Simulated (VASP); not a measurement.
Write the native input for VASP 6.6.1 that does the following.

```yaml
Task: relaxation of the atoms
Functional: LDA
Potentials_or_basis: VASP PAW LDA potentials, release 64 (Ru_pv, N, H)
Cutoff: 520 eV
k_mesh: 6 × 6 × 1
Occupations: methfessel-paxton, width 0.15 eV
Spin: no spin polarisation
Dipole_correction: yes
Further_INCAR_settings: ALGO = Normal; EDIFF = 1e-06; IBRION = 2; EDIFFG = -0.01; NSW = 60
```

The structure of HRu20N lies in POSCAR:

```
HRu20N
1.0
    5.4120000000      0.0000000000      0.0000000000
    2.7060000000      4.6869294900      0.0000000000
    0.0000000000      0.0000000000     22.5640000000
Ru N H
20 1 1
Direct
    0.0000000000      0.0000000000      0.3102286800
    0.5000000000      0.0000000000      0.3102286800
    0.0000000000      0.5000000000      0.3102286800
    0.5000000000      0.5000000000      0.3102286800
    0.8333333300      0.3333333300      0.4051143400
    0.3333333300      0.3333333300      0.4051143400
    0.8333333300      0.8333333300      0.4051143400
    0.3333333300      0.8333333300      0.4051143400
    0.0000000000      0.0000000000      0.5000000000
    0.5000000000      0.0000000000      0.5000000000
    0.0000000000      0.5000000000      0.5000000000
    0.5000000000      0.5000000000      0.5000000000
    0.8333333300      0.3333333300      0.5948856600
    0.3333333300      0.3333333300      0.5948856600
    0.8333333300      0.8333333300      0.5948856600
    0.3333333300      0.8333333300      0.5948856600
    0.0000000000      0.0000000000      0.6897713200
    0.5000000000      0.0000000000      0.6897713200
    0.0000000000      0.5000000000      0.6897713200
    0.5000000000      0.5000000000      0.6897713200
    0.8333333300      0.3333333300      0.7385215400
    0.8333333300      0.3333333300      0.7841694700
```

The cell was built by a generator and needn't be a form met in nature.

These files were run (other wordings do the same):

INCAR

```
SYSTEM = HRu20N
ALGO = Normal
DIPOL = 0.5 0.5 0.524
EDIFF = 1E-6
EDIFFG = -0.01
ENCUT = 520
IBRION = 2
IDIPOL = 3
ISIF = 2
ISMEAR = 1
LASPH = .TRUE.
LCHARG = .FALSE.
LDIPOL = .TRUE.
LREAL = .FALSE.
LWAVE = .FALSE.
NELM = 60
NSW = 60
PREC = Accurate
SIGMA = 0.15
```

KPOINTS

```
k-points
0
G
  6 6 1
  0 0 0
```

Potentials or basis: VASP PAW LDA potentials, release 64 (Ru_pv, N, H).

The run is started by

```console
$ cat potpaw_LDA.64/Ru_pv/POTCAR potpaw_LDA.64/N/POTCAR potpaw_LDA.64/H/POTCAR > POTCAR
$ mpirun -np 8 vasp_std > vasp.out
```

Results of the run:

```yaml
Energy_gained_by_relaxing: 40.1 meV/atom
Ionic_steps: 23
Largest_force_after_relaxing: 0.005 eV/Å
Band_gap_on_the_k_mesh: none (metal or under the smearing width)
```

Wall time 47 min on 8 MPI ranks on Intel(R) Xeon(R) 6975P-C (Granite Rapids), on a shared host, peak memory 0.26 GiB a rank.
